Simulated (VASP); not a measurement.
Computed with rev-vdW-DF2, VASP's PBE PAW potentials (set 64) (plane waves; VASP).

Input for VASP

### INCAR
```
AGGAC=0.0
ALGO=Normal
EDIFF=1E-6
EDIFFG=-0.02
ENCUT=520
GGA=MK
IBRION=2
ISIF=3
ISMEAR=0
LASPH=.TRUE.
LCHARG=.FALSE.
LMAXMIX=4
LREAL=.FALSE.
LUSE_VDW=.TRUE.
LWAVE=.FALSE.
NELM=100
NSW=60
PARAM1=0.1234568
PARAM2=0.7114
PREC=Accurate
SIGMA=0.05
SYSTEM=CsPbCl3
ZAB_VDW=-1.8867
```

### POSCAR
```
CsPbCl3
1.0
  5.6100000000   0.0000000000   0.0000000000
  0.0000000000   5.6100000000   0.0000000000
  0.0000000000   0.0000000000   5.6100000000
Cs Pb Cl
1 1 3
Cart
  0.0000000000   0.0000000000   0.0000000000
  2.8050000000   2.8050000000   2.8050000000
  2.8050000000   0.0000000000   2.8050000000
  0.0000000000   2.8050000000   2.8050000000
  2.8050000000   2.8050000000   0.0000000000
```

KPOINTS:
```
Regular mesh
0
Gamma
4 4 4
0 0 0
```

POTCAR, in this order: Cs_sv Pb_d Cl (PBE.64 set). Program: vasp_std.

What VASP printed:

OUTCAR:
```
 ion  position               nearest neighbor table
   1  0.000  0.000  0.000-
   2  0.500  0.500  0.500-   3 2.81   4 2.81   5 2.81   5 2.81   3 2.81   4 2.81
   3  0.500  0.000  0.500-   2 2.81   2 2.81
   4  0.000  0.500  0.500-   2 2.81   2 2.81
   5  0.500  0.500  0.000-   2 2.81   2 2.81
  LATTYP: Found a simple cubic cell.
 ALAT       =     5.6100000000
 Subroutine PRICEL returns:
 Original cell was already a primitive cell.
 Subroutine GETGRP returns: Found 48 space group operations
The static configuration has the point symmetry O_h .
The dynamic configuration has the point symmetry O_h .
 Subroutine INISYM returns: Found 48 space group operations
 Subroutine IBZKPT returns following result:
 Found     10 irreducible k-points:

 Following reciprocal coordinates:
            Coordinates               Weight
  0.000000  0.000000  0.000000      1.000000
  0.250000  0.000000  0.000000      6.000000
  0.500000  0.000000  0.000000      3.000000
  0.250000  0.250000  0.000000     12.000000
  0.500000  0.250000  0.000000     12.000000
  0.500000  0.500000  0.000000      3.000000
  0.250000  0.250000  0.250000      8.000000
  0.500000  0.250000  0.250000     12.000000
  0.500000  0.500000  0.250000      6.000000
  0.500000  0.500000  0.500000      1.000000
   k-points           NKPTS =     10   k-points in BZ     NKDIM =     10   number of bands    NBANDS=     26
   number of dos      NEDOS =    301   number of ions     NIONS =      5
   total plane-waves  NPLWV =  74088
   dimension x,y,z NGX =    42 NGY =   42 NGZ =   42
   dimension x,y,z NGXF=    84 NGYF=   84 NGZF=   84
   ions per type =               1   1   3
   PREC   = accura    normal or accurate (medium, high low for compatibility)
   ISTART =      0    job   : 0-new  1-cont  2-samecut
   ICHARG =      2    charge: 1-file 2-atom 10-const
   ISPIN  =      1    spin polarized calculation?
   LNONCOLLINEAR =      F non collinear calculations
   LSORBIT =      F    spin-orbit coupling
   INIWAV =      1    electr: 0-lowe 1-rand  2-diag
   ENCUT  =  520.0 eV  38.22 Ry    6.18 a.u.  10.43 10.43 10.43*2*pi/ulx,y,z
   NELM   =    100;   NELMIN=  2; NELMDL= -5     # of ELM steps
   EDIFF  = 0.1E-05   stopping-criterion for ELM
   LREAL  =      F    real-space projection
   NLSPLINE    = F    spline interpolate recip. space projectors
   LMAXMIX     =    4 max onsite mixed and CHGCAR
   VOSKOWN=      0    Vosko Wilk Nusair interpolation
   EDIFFG = -.2E-01   stopping-criterion for IOM
   NSW    =     60    number of steps for IOM
   NBLOCK =      1;   KBLOCK =     60    inner block; outer block
   IBRION =      2    ionic relax: 0-MD 1-quasi-New 2-CG
   NFREE  =      1    steps in history (QN), initial steepest desc. (CG)
   ISIF   =      3    stress and relaxation
   ISYM   =      2    0-nonsym 1-usesym 2-fastsym
   TEIN   =    0.0    initial temperature
   TEBEG  =    0.0;   TEEND  =   0.0 temperature during run
   SMASS  =  -3.00    Nose mass-parameter (am)
   PSTRESS=    0.0 pullay stress
   NELECT =      44.0000    total number of electrons
   EFERMI =   0.00;   METHOD = LEGACY
   ISMEAR =     0;   SIGMA  =   0.05  broadening in eV -4-tet -1-fermi 0-gaus
   IALGO  =     38    algorithm
   LDIAG  =      T    sub-space diagonalisation (order eigenvalues)
   IMIX   =      4    mixing-type and parameters
     AMIX     =   0.40;   BMIX     =  1.00
     AMIX_MAG =   1.60;   BMIX_MAG =  1.00
     AMIN     =   0.10
   GGA     = MK    functional components
   VOSKOWN =     0    Vosko Wilk Nusair interpolation
   LHFCALC =     F    Hartree Fock is set to
   LHFONE  =     F    Hartree Fock one center treatment
   AEXX    =    0.0000 exact exchange contribution
   LUSE_VDW   =     T    switch on vdW DFT
...
```

File OSZICAR:
```
       N       E                     dE             d eps       ncg     rms          rms(c)
DAV:   1     0.425955443316E+03    0.42596E+03   -0.19509E+04   520   0.154E+03
DAV:   2     0.400478100795E+02   -0.38591E+03   -0.37819E+03   664   0.347E+02
DAV:   3    -0.650322166094E+01   -0.46551E+02   -0.46157E+02   616   0.132E+02
DAV:   4    -0.852068326221E+01   -0.20175E+01   -0.20121E+01   704   0.352E+01
DAV:   5    -0.858061904343E+01   -0.59936E-01   -0.59886E-01   666   0.482E+00    0.502E+00
DAV:   6    -0.777043447612E+01    0.81018E+00   -0.17886E+00   728   0.138E+01    0.322E+00
DAV:   7    -0.772572898860E+01    0.44705E-01   -0.63265E-01   772   0.479E+00    0.173E+00
DAV:   8    -0.773145194404E+01   -0.57230E-02   -0.84205E-02   798   0.247E+00    0.280E-01
DAV:   9    -0.772868190712E+01    0.27700E-02   -0.21259E-02   732   0.116E+00    0.117E-01
DAV:  10    -0.772898942201E+01   -0.30751E-03   -0.20379E-03   668   0.301E-01    0.313E-02
DAV:  11    -0.772902017781E+01   -0.30756E-04   -0.11048E-04   628   0.850E-02    0.126E-02
DAV:  12    -0.772902154700E+01   -0.13692E-05   -0.18799E-05   700   0.593E-02    0.695E-03
DAV:  13    -0.772902055299E+01    0.99402E-06   -0.39073E-06   556   0.109E-02
   1 F= -.77290206E+01 E0= -.77290206E+01  d E =-.772902E+01
       N       E                     dE             d eps       ncg     rms          rms(c)
DAV:   1    -0.787849657911E+01   -0.14948E+00   -0.38185E+00   694   0.217E+01    0.212E+00
DAV:   2    -0.775636247057E+01    0.12213E+00   -0.27379E-01   688   0.507E+00    0.685E-01
DAV:   3    -0.773764458498E+01    0.18718E-01   -0.70479E-02   668   0.271E+00    0.290E-01
DAV:   4    -0.773708182189E+01    0.56276E-03   -0.29440E-03   784   0.499E-01    0.109E-01
DAV:   5    -0.773701457315E+01    0.67249E-04   -0.33340E-04   698   0.148E-01    0.386E-02
DAV:   6    -0.773700481267E+01    0.97605E-05   -0.24750E-05   580   0.463E-02    0.796E-03
DAV:   7    -0.773700337541E+01    0.14373E-05   -0.25071E-06   534   0.199E-02    0.263E-03
DAV:   8    -0.773700420942E+01   -0.83401E-06   -0.73112E-07   316   0.647E-03
   2 F= -.77370042E+01 E0= -.77370042E+01  d E =-.798366E-02
       N       E                     dE             d eps       ncg     rms          rms(c)
DAV:   1    -0.774185186532E+01   -0.48485E-02   -0.12418E-01   690   0.383E+00    0.388E-01
DAV:   2    -0.773783601820E+01    0.40158E-02   -0.90332E-03   684   0.928E-01    0.124E-01
DAV:   3    -0.773722971393E+01    0.60630E-03   -0.22849E-03   658   0.489E-01    0.533E-02
DAV:   4    -0.773720417099E+01    0.25543E-04   -0.98028E-05   780   0.919E-02    0.191E-02
DAV:   5    -0.773719930445E+01    0.48665E-05   -0.10834E-05   666   0.262E-02    0.689E-03
DAV:   6    -0.773719785066E+01    0.14538E-05   -0.75233E-07   298   0.847E-03    0.140E-03
DAV:   7    -0.773719764335E+01    0.20731E-06   -0.13407E-07   280   0.462E-03
   3 F= -.77371976E+01 E0= -.77371976E+01  d E =-.817709E-02
```

### OUTCAR
```
------------------------ aborting loop because EDIFF is reached ----------------------------------------
  FORCE on cell =-STRESS in cart. coord.  units (eV):
  Direction    XX          YY          ZZ          XY          YZ          ZX
  --------------------------------------------------------------------------------------
  Total        0.0000099      0.0000099      0.0000099     -0.0000000     -0.0000000      0.0000000
  in kB        0.0000875      0.0000875      0.0000875     -0.0000000     -0.0000000      0.0000000
  external PRESSURE =       0.0000875 kB  Pullay stress =       0.0000000 kB
  volume of cell :      180.79
      direct lattice vectors                 reciprocal lattice vectors
     5.654412876  0.000000000  0.000000000     0.176853021  0.000000000  0.000000000
    -0.000000000  5.654412876  0.000000000    -0.000000000  0.176853021  0.000000000
    -0.000000000 -0.000000000  5.654412876    -0.000000000 -0.000000000  0.176853021
 POSITION                                       TOTAL-FORCE (eV/Angst)
 -----------------------------------------------------------------------------------
      0.00000      0.00000      0.00000        -0.000000      0.000000      0.000000
      2.82721      2.82721      2.82721        -0.000000     -0.000000      0.000000
      2.82721     -0.00000      2.82721        -0.000000      0.000000      0.000000
     -0.00000      2.82721      2.82721         0.000000      0.000000      0.000000
      2.82721      2.82721      0.00000        -0.000000     -0.000000      0.000000
 -----------------------------------------------------------------------------------
    total drift:                                0.000000     -0.000000     -0.000000
  FREE ENERGIE OF THE ION-ELECTRON SYSTEM (eV)
  ---------------------------------------------------
  free  energy   TOTEN  =        -7.7371976434 eV

  energy  without entropy=       -7.7371976434  energy(sigma->0) =       -7.73719764

 reached required accuracy - stopping structural energy minimisation
```
(Selected blocks of OUTCAR.)

File CONTCAR:
```
CsPbCl3
   1.00000000000000
     5.6544128763503441    0.0000000000000000    0.0000000000000000
    -0.0000000000000000    5.6544128763503441    0.0000000000000000
    -0.0000000000000000   -0.0000000000000000    5.6544128763503441
  Cs              Pb              Cl
     1     1     3
Direct
     0.0000000000000000    0.0000000000000000    0.0000000000000000
     0.5000000000000000    0.5000000000000000    0.5000000000000000
     0.5000000000000000    0.0000000000000000    0.5000000000000000
     0.0000000000000000    0.5000000000000000    0.5000000000000000
     0.5000000000000000    0.5000000000000000    0.0000000000000000
```

Energy and stress use the plane-wave basis of the starting cell.

The compound is CsPbCl3 in the cubic perovskite structure, the ideal cubic form; the compound distorts at low or room temperature. This run relaxes it. Symmetry was kept, so distortions that lower it aren't found. The start is an ideal cubic cell with a = 5.61 Å.
